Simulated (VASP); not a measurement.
Computed with LDA (Ceperley-Alder, Perdew-Zunger), VASP's LDA PAW potentials (set 64) (plane waves; VASP 6.6.1).

Input for VASP

**POSCAR**
```
Ag2O
1
    4.5176737422     0.0000000000     0.0000000000
    0.0000000000     4.5176737422     0.0000000000
    0.0000000000    -0.0000000000     4.5176737422
Ag O
4 2
Direct
  0.7500000000   0.2500000000   0.7500000000
  0.2500000000   0.7500000000   0.7500000000
  0.7500000000   0.7500000000   0.2500000000
  0.2500000000   0.2500000000   0.2500000000
  0.0000000000   0.0000000000   0.0000000000
  0.5000000000   0.5000000000   0.5000000000
```

INCAR:
```
# general
SYSTEM   =  Ag2O
PREC     =  Accurate
ENCUT    =  620   # plane-wave cut-off (eV)
LREAL    =  .FALSE.   # projection in real space or not
LASPH    =  .TRUE.   # aspherical one-centre terms

# electronic loop
EDIFF    =  1E-6   # SCF stop (eV)
NELM     =  100   # most electronic steps
ALGO     =  Normal   # blocked Davidson
LMAXMIX  =  4

# smearing
ISMEAR   =  0   # Gaussian
SIGMA    =  0.05   # width (eV)

# ions
IBRION   =  2   # conjugate gradients
NSW      =  40   # most ionic steps
ISIF     =  3
EDIFFG   =  -0.02   # ionic stop
PSTRESS  =  100   # kbar

# output
LWAVE    =  .FALSE.
LCHARG   =  .FALSE.
```

### KPOINTS
```
kpoints
0
gamma
  5 5 5
0 0 0
```

POTCAR, in this order: Ag O (LDA.64 set). Program: vasp_std.

Output

### OSZICAR
```
       N       E                     dE             d eps       ncg     rms          rms(c)
DAV:   1     0.446394720591E+03    0.44639E+03   -0.32740E+04   660   0.193E+03
DAV:   2    -0.464803315034E+01   -0.45104E+03   -0.43809E+03   719   0.412E+02
DAV:   3    -0.302845048872E+02   -0.25636E+02   -0.25385E+02   733   0.979E+01
DAV:   4    -0.305823805431E+02   -0.29788E+00   -0.29750E+00   734   0.114E+01
DAV:   5    -0.305847656123E+02   -0.23851E-02   -0.23840E-02   750   0.976E-01    0.295E+01
DAV:   6    -0.266878179494E+02    0.38969E+01   -0.22845E+01   806   0.384E+01    0.166E+01
DAV:   7    -0.265032864199E+02    0.18453E+00   -0.20701E+00   700   0.124E+01    0.117E+01
DAV:   8    -0.265584421903E+02   -0.55156E-01   -0.11122E+00   702   0.568E+00    0.384E+00
DAV:   9    -0.264611494401E+02    0.97293E-01   -0.27856E-01   824   0.352E+00    0.111E+00
DAV:  10    -0.264585932039E+02    0.25562E-02   -0.48031E-02   685   0.125E+00    0.196E-01
DAV:  11    -0.264586099150E+02   -0.16711E-04   -0.43065E-04   740   0.140E-01    0.115E-01
DAV:  12    -0.264586135360E+02   -0.36210E-05   -0.68678E-05   856   0.526E-02    0.754E-02
DAV:  13    -0.264586061039E+02    0.74320E-05   -0.27463E-05   819   0.430E-02    0.599E-03
DAV:  14    -0.264586063606E+02   -0.25664E-06   -0.21986E-06   541   0.885E-03
   1 F= -.20703756E+02 E0= -.20703756E+02  d E =-.207038E+02
```

**OUTCAR**
```
------------------------ aborting loop because EDIFF is reached ----------------------------------------
  FORCE on cell =-STRESS in cart. coord.  units (eV):
  Direction    XX          YY          ZZ          XY          YZ          ZX
  --------------------------------------------------------------------------------------
  Total        5.7236536      5.7236536      5.7236536     -0.0000000     -0.0000000      0.0000000
  in kB       99.4579106     99.4579106     99.4579106     -0.0000000     -0.0000000      0.0000000
  external PRESSURE =      -0.5420894 kB  Pullay stress =     100.0000000 kB
  volume of cell :       92.20
      direct lattice vectors                 reciprocal lattice vectors
     4.517673742  0.000000000  0.000000000     0.221352859  0.000000000  0.000000000
     0.000000000  4.517673742  0.000000000     0.000000000  0.221352859  0.000000000
     0.000000000  0.000000000  4.517673742     0.000000000  0.000000000  0.221352859
  FREE ENERGIE OF THE ION-ELECTRON SYSTEM (eV)
  ---------------------------------------------------
  free  energy   TOTEN  =       -26.4586063606 eV

  energy  without entropy=      -26.4586062091  energy(sigma->0) =      -26.45860628
  enthalpy is  TOTEN    =       -20.7037563506 eV   P V=        5.7548500100

 reached required accuracy - stopping structural energy minimisation
```
(Selected blocks of OUTCAR.)

**OUTCAR**
```
 val. band max:        6.2048218778   @ k =   0.0000   0.0000   0.0000

 cond. band min:       6.4970767375   @ k =   0.0000   0.0000   0.0000


 Fermi energy:         6.3554116980

 k-point     1 :       0.0000    0.0000    0.0000
  band No.  band energies     occupation
      1     -13.7841      2.00000
      2     -12.7283      2.00000
      3      -2.1715      2.00000
      4      -2.1715      2.00000
      5      -2.1715      2.00000
      6       0.4477      2.00000
      7       1.0019      2.00000
      8       1.0019      2.00000
      9       1.2524      2.00000
     10       1.2524      2.00000
     11       1.2524      2.00000
     12       1.4708      2.00000
     13       1.4708      2.00000
     14       1.4708      2.00000
     15       2.4657      2.00000
     16       2.4657      2.00000
     17       2.6765      2.00000
     18       2.6765      2.00000
     19       2.6765      2.00000
     20       2.9370      2.00000
     21       2.9370      2.00000
     22       2.9370      2.00000
     23       3.2032      2.00000
     24       3.2032      2.00000
     25       3.2032      2.00000
     26       6.2048      1.99998
     27       6.2048      1.99998
     28       6.2048      1.99998
     29       6.4971      0.00006
     30       7.5423      0.00000
     31       7.5423      0.00000
     32      14.0081      0.00000
     33      14.0081      0.00000

 k-point     2 :       0.2000    0.0000    0.0000
  band No.  band energies     occupation
      1     -13.6917      2.00000
      2     -12.8392      2.00000
      3      -2.0131      2.00000
      4      -2.0131      2.00000
      5      -1.9373      2.00000
      6       0.4792      2.00000
      7       0.4955      2.00000
      8       0.4955      2.00000
      9       0.7108      2.00000
     10       1.1312      2.00000
     11       1.3164      2.00000
     12       1.5752      2.00000
     13       1.8470      2.00000
     14       1.8470      2.00000
     15       2.5122      2.00000
...
```

The compound is Ag2O in the cuprite structure. It was relaxed first under an external pressure of 10 GPa.
